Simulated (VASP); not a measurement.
# HfPbO3 (Pm-3m) in VASP: single point with PBEsol

Aim: the single point of HfPbO3 with PBEsol.

Program: VASP 6.6.1. These are calculated values, not measurements. Logs are shortened: lines on timing, memory, paths and dates and some standing lists are left out, and cuts for length are marked.

### 1 Starting point

The structure is cubic, space group Pm-3m (No. 221). The conventional cell has a = 4.132 Å, b = 4.132 Å, c = 4.132 Å, α = 90.00°, β = 90.00°, γ = 90.00°. Pb (site symmetry m-3m) is surrounded by 12 O at 2.92 Å. Hf (site symmetry m-3m) is surrounded by 6 O at 2.07 Å. Around O (site symmetry 4/mmm) lie 2 Hf at 2.07 Å.

The cell was built by a generator and needn't be a form met in nature.

### 2 Single point, PBEsol

File INCAR:

```
SYSTEM = HfPbO3
ALGO = Normal
EDIFF = 1E-6
ENCUT = 520
GGA = PS
ISIF = 2
ISMEAR = 0
LASPH = .TRUE.
LCHARG = .FALSE.
LREAL = .FALSE.
LWAVE = .FALSE.
NBANDS = 29
NELM = 60
PREC = Accurate
SIGMA = 0.01
```

File KPOINTS:

```
k-points
0
G
  4 4 4
  0 0 0
```

File POSCAR:

```
HfPbO3
1.0
    4.1319958667      0.0000000000      0.0000000000
    0.0000000000      4.1319958667      0.0000000000
    0.0000000000      0.0000000000      4.1319958667
Pb Hf O
1 1 3
Direct
    0.0000000000      0.0000000000      0.0000000000
    0.5000000000      0.5000000000      0.5000000000
    0.5000000000      0.5000000000      0.0000000000
    0.5000000000      0.0000000000      0.5000000000
    0.0000000000      0.5000000000      0.5000000000
```

Potentials or basis: VASP PAW PBE potentials, release 64 (Pb_d, Hf_pv, O).

The run is started by

```
cat potpaw_PBE.64/Pb_d/POTCAR potpaw_PBE.64/Hf_pv/POTCAR potpaw_PBE.64/O/POTCAR > POTCAR
mpirun -np 1 vasp_std > vasp.out
```

OUTCAR:

```text
SYSTEM = HfPbO3
   EDIFF = 1E-6
   ENCUT = 520
   GGA = PS
   ISIF = 2
   ISMEAR = 0
   LASPH = .TRUE.
   LREAL = .FALSE.
   NELM = 60
   PREC = Accurate

 ion  position               nearest neighbor table
   1  0.000  0.000  0.000-   3 2.92   4 2.92   5 2.92   4 2.92   5 2.92   3 2.92   5 2.92   5 2.92
                             3 2.92   4 2.92   4 2.92   3 2.92   2 3.58   2 3.58   2 3.58   2 3.58
   2  0.500  0.500  0.500-   3 2.07   4 2.07   5 2.07   3 2.07   4 2.07   5 2.07   1 3.58   1 3.58
                             1 3.58   1 3.58   1 3.58   1 3.58   1 3.58   1 3.58
   3  0.500  0.500  0.000-   2 2.07   2 2.07   1 2.92   1 2.92   1 2.92   1 2.92
   4  0.500  0.000  0.500-   2 2.07   2 2.07   1 2.92   1 2.92   1 2.92   1 2.92
   5  0.000  0.500  0.500-   2 2.07   2 2.07   1 2.92   1 2.92   1 2.92   1 2.92

  LATTYP: Found a simple cubic cell.
 ALAT       =     4.1319958667

  Lattice vectors:

 A1 = (   4.1319958667,   0.0000000000,   0.0000000000)
 A2 = (   0.0000000000,   4.1319958667,   0.0000000000)
 A3 = (   0.0000000000,   0.0000000000,   4.1319958667)

Analysis of symmetry for initial positions (statically):
=====================================================================
 Subroutine PRICEL returns:
 Original cell was already a primitive cell.

 Routine SETGRP: Setting up the symmetry group for a
 simple cubic supercell.

 Subroutine GETGRP returns: Found 48 space group operations
 (whereof 48 operations were pure point group operations)
 out of a pool of 48 trial point group operations.

The static configuration has the point symmetry O_h .

Analysis of symmetry for dynamics (positions and initial velocities):
=====================================================================
 Subroutine PRICEL returns:
 Original cell was already a primitive cell.

 Routine SETGRP: Setting up the symmetry group for a
 simple cubic supercell.

 Subroutine GETGRP returns: Found 48 space group operations
 (whereof 48 operations were pure point group operations)
 out of a pool of 48 trial point group operations.

The dynamic configuration has the point symmetry O_h .

 Subroutine INISYM returns: Found 48 space group operations
 (whereof 48 operations are pure point group operations),
 and found     1 'primitive' translations

----------------------------------------------------------------------------------------

                                     Primitive cell

  volume of cell :      70.5472

  direct lattice vectors                    reciprocal lattice vectors
     4.131995867  0.000000000  0.000000000     0.242013795  0.000000000  0.000000000
     0.000000000  4.131995867  0.000000000     0.000000000  0.242013795  0.000000000
     0.000000000  0.000000000  4.131995867     0.000000000  0.000000000  0.242013795

  length of vectors
     4.131995867  4.131995867  4.131995867     0.242013795  0.242013795  0.242013795

  position of ions in fractional coordinates (direct lattice)
     0.000000000  0.000000000  0.000000000
     0.500000000  0.500000000  0.500000000
     0.500000000  0.500000000  0.000000000
     0.500000000  0.000000000  0.500000000
     0.000000000  0.500000000  0.500000000

  ion indices of the primitive-cell ions
   primitive index   ion index
                 1           1
                 2           2
                 3           3
                 4           4
                 5           5

----------------------------------------------------------------------------------------

 KPOINTS: k-points

Automatic generation of k-mesh.
 Grid dimensions read from file:
 generate k-points for:    4    4    4

 Generating k-lattice:

  Cartesian coordinates                     Fractional coordinates (reciprocal lattice)
     0.060503449  0.000000000  0.000000000     0.250000000  0.000000000  0.000000000
     0.000000000  0.060503449  0.000000000     0.000000000  0.250000000  0.000000000
     0.000000000  0.000000000  0.060503449     0.000000000  0.000000000  0.250000000

  Length of vectors
     0.060503449  0.060503449  0.060503449

  Shift w.r.t. Gamma in fractional coordinates (k-lattice)
     0.000000000  0.000000000  0.000000000

 Subroutine IBZKPT returns following result:
 ===========================================

 Found     10 irreducible k-points:

 Following reciprocal coordinates:
            Coordinates               Weight
  0.000000  0.000000  0.000000      1.000000
  0.250000  0.000000  0.000000      6.000000
  0.500000  0.000000  0.000000      3.000000
  0.250000  0.250000  0.000000     12.000000
  0.500000  0.250000  0.000000     12.000000
  0.500000  0.500000  0.000000      3.000000
  0.250000  0.250000  0.250000      8.000000
  0.500000  0.250000  0.250000     12.000000
  0.500000  0.500000  0.250000      6.000000
  0.500000  0.500000  0.500000      1.000000
   k-points           NKPTS =     10   k-points in BZ     NKDIM =     10   number of bands    NBANDS=     29
   number of dos      NEDOS =    301   number of ions     NIONS =      5
   total plane-waves  NPLWV =  32768
   dimension x,y,z NGX =    32 NGY =   32 NGZ =   32
   dimension x,y,z NGXF=    64 NGYF=   64 NGZF=   64
   ions per type =               1   1   3
   NGX,Y,Z   is equivalent  to a cutoff of  12.87, 12.87, 12.87 a.u.
   NGXF,Y,Z  is equivalent  to a cutoff of  25.75, 25.75, 25.75 a.u.
 SYSTEM =  HfPbO3
   PREC   = accura    normal or accurate (medium, high low for compatibility)
   ISTART =      0    job   : 0-new  1-cont  2-samecut
   ICHARG =      2    charge: 1-file 2-atom 10-const
   ISPIN  =      1    spin polarized calculation?
   LNONCOLLINEAR =      F non collinear calculations
   LSORBIT =      F    spin-orbit coupling
   LASPH  =      T    aspherical Exc in radial PAW
   ENCUT  =  520.0 eV  38.22 Ry    6.18 a.u.   7.68  7.68  7.68*2*pi/ulx,y,z
   NELM   =     60;   NELMIN=  2; NELMDL= -5     # of ELM steps
   EDIFF  = 0.1E-05   stopping-criterion for ELM
   LREAL  =      F    real-space projection
   EDIFFG = 0.1E-04   stopping-criterion for IOM
   NSW    =      0    number of steps for IOM
   IBRION =     -1    ionic relax: 0-MD 1-quasi-New 2-CG
   NFREE  =      0    steps in history (QN), initial steepest desc. (CG)
   ISIF   =      2    stress and relaxation
   ISYM   =      2    0-nonsym 1-usesym 2-fastsym
   POTIM  = 0.5000    time-step for ionic-motion
   TEBEG  =    0.0;   TEEND  =   0.0 temperature during run
   PSTRESS=    0.0 pullay stress
   NELECT =      42.0000    total number of electrons
   NUPDOWN=      -1.0000    fix difference up-down
   EMIN   =  10.00;   EMAX   =-10.00  energy-range for DOS
   EFERMI =   0.00;   METHOD = LEGACY
   ISMEAR =     0;   SIGMA  =   0.01  broadening in eV -4-tet -1-fermi 0-gaus
   EFERMI_NEDOS =   21; number of points for ismear=-14 and -15
   IALGO  =     38    algorithm
   IMIX   =      4    mixing-type and parameters
     AMIX     =   0.40;   BMIX     =  1.00
     AMIX_MAG =   1.60;   BMIX_MAG =  1.00
  volume/ion in A,a.u.               =      14.11        95.22
  Fermi-wavevector in a.u.,A,eV,Ry     =   1.377203  2.602537 25.806019  1.896689
  Thomas-Fermi vector in A             =   2.502378
   LORBIT       =      0    0 simple, 1 ext, 2 COOP (PROOUT), +10 PAW based schemes
   GGA     = PS    functional components
   LHFCALC =     F    Hartree Fock is set to
   AEXX    =    0.0000 exact exchange contribution
   IVDW    =     0    specifies the selected vdW correction
   LEPSILON=     F    determine dielectric tensor
   LRPA    =     F    only Hartree local field effects (RPA)
 non-spin polarized calculation
 Gauss-broadening in eV      SIGMA  =   0.01
  energy-cutoff  :      520.00
  volume of cell :       70.55
 maximum number of plane-waves:      1935
 NGX is ok and might be reduce to    32
   NGX = 15   NGY = 15   NGZ = 15

 number of electron      42.0000017 magnetization

 Free energy of the ion-electron system (eV)
  ---------------------------------------------------
  ext. energy  EPLUGINS =         0.00000000
  ---------------------------------------------------
  free energy    TOTEN  =       -43.02682264 eV

  energy without entropy =      -43.02682264  energy(sigma->0) =      -43.02682264

 E-fermi :   4.0486     XC(G=0): -11.3104

 val. band max:        4.0013358097   @ k =   0.5000   0.5000   0.0000
 cond. band min:       6.3613914511   @ k =   0.5000   0.0000   0.0000
 fundamental gap:      2.3600556413
 Fermi energy:         4.0485813267

 k-point     1 :       0.0000    0.0000    0.0000
  band No.  band energies     occupation
      1     -24.6430      2.00000
      2     -24.6430      2.00000
      3     -24.6430      2.00000
      4     -13.0691      2.00000
      5     -12.3477      2.00000
      6     -12.3477      2.00000
[... 21 lines left out ...]
     28      12.4386      0.00000
     29      12.4386      0.00000

 k-point     2 :       0.2500    0.0000    0.0000
  band No.  band energies     occupation
      1     -24.7179      2.00000
      2     -24.6408      2.00000
      3     -24.6408      2.00000
      4     -12.8455      2.00000
      5     -12.2644      2.00000
      6     -12.0928      2.00000
[... 21 lines left out ...]
     28      12.6538      0.00000
     29      14.0462      0.00000

 k-point     3 :       0.5000    0.0000    0.0000
  band No.  band energies     occupation
      1     -24.7906      2.00000
      2     -24.6386      2.00000
      3     -24.6386      2.00000
      4     -12.6885      2.00000
      5     -12.1531      2.00000
      6     -11.8218      2.00000
[... 21 lines left out ...]
     28      12.7683      0.00000
     29      14.5281      0.00000

 k-point     4 :       0.2500    0.2500    0.0000
  band No.  band energies     occupation
      1     -24.7159      2.00000
      2     -24.7146      2.00000
      3     -24.6385      2.00000
      4     -12.6573      2.00000
      5     -12.0609      2.00000
      6     -11.9716      2.00000
[... 149 lines left out ...]
     28      14.9271      0.00000
     29      15.9203      0.00000

 k-point     9 :       0.5000    0.5000    0.2500
  band No.  band energies     occupation
      1     -24.7821      2.00000
      2     -24.7821      2.00000
      3     -24.7078      2.00000
      4     -12.2609      2.00000
      5     -11.8484      2.00000
      6     -11.8484      2.00000
[... 21 lines left out ...]
     28      14.4242      0.00000
     29      16.4181      0.00000

 k-point    10 :       0.5000    0.5000    0.5000
  band No.  band energies     occupation
      1     -24.7796      2.00000
      2     -24.7796      2.00000
      3     -24.7796      2.00000
      4     -11.9690      2.00000
      5     -11.9690      2.00000
      6     -11.9690      2.00000
[... 21 lines left out ...]
     28      14.4910      0.00000
     29      14.4910      0.00000

------------------------ aborting loop because EDIFF is reached ----------------------------------------

  FORCE on cell =-STRESS in cart. coord.  units (eV):
  Direction    XX          YY          ZZ          XY          YZ          ZX
  --------------------------------------------------------------------------------------
  -------------------------------------------------------------------------------------
  Total       -1.3704586     -1.3704586     -1.3704586      0.0000000      0.0000000     -0.0000000
  in kB      -31.1241055    -31.1241055    -31.1241055      0.0000000      0.0000000     -0.0000000
  external PRESSURE =     -31.1241055 kB  Pullay stress =       0.0000000 kB

 VOLUME and BASIS-vectors are now :
 -----------------------------------------------------------------------------
  energy-cutoff  :      520.00
  volume of cell :       70.55
      direct lattice vectors                 reciprocal lattice vectors
     4.131995867  0.000000000  0.000000000     0.242013795  0.000000000  0.000000000
     0.000000000  4.131995867  0.000000000     0.000000000  0.242013795  0.000000000
     0.000000000  0.000000000  4.131995867     0.000000000  0.000000000  0.242013795

 POSITION                                       TOTAL-FORCE (eV/Angst)
 -----------------------------------------------------------------------------------
      0.00000      0.00000      0.00000         0.000000      0.000000      0.000000
      2.06600      2.06600      2.06600         0.000000      0.000000      0.000000
      2.06600      2.06600      0.00000         0.000000      0.000000      0.000000
      2.06600      0.00000      2.06600         0.000000      0.000000      0.000000
      0.00000      2.06600      2.06600         0.000000      0.000000      0.000000
 -----------------------------------------------------------------------------------
    total drift:                                0.000000     -0.000000     -0.000000

  FREE ENERGIE OF THE ION-ELECTRON SYSTEM (eV)
  ---------------------------------------------------
  free  energy   TOTEN  =       -43.0268226378 eV

  energy  without entropy=      -43.0268226378  energy(sigma->0) =      -43.02682264
```

Run time: 9 s. Hardware: 1 thread of Intel Xeon 6975P-C (Granite Rapids), shared host; peak memory 0.18 GiB.

What came out:

* Free energy: -43.0268 eV
* Pressure: -3.1 GPa
* Band gap on the k mesh: 2.36 eV, indirect (least direct gap 2.38 eV)

Caveat: the PAW data sets were made with another functional, which shifts forces and pressure a little; spin-orbit coupling is left out, which as a rule narrows the gap of such compounds by several tenths of an eV. A k mesh can miss the band edges.
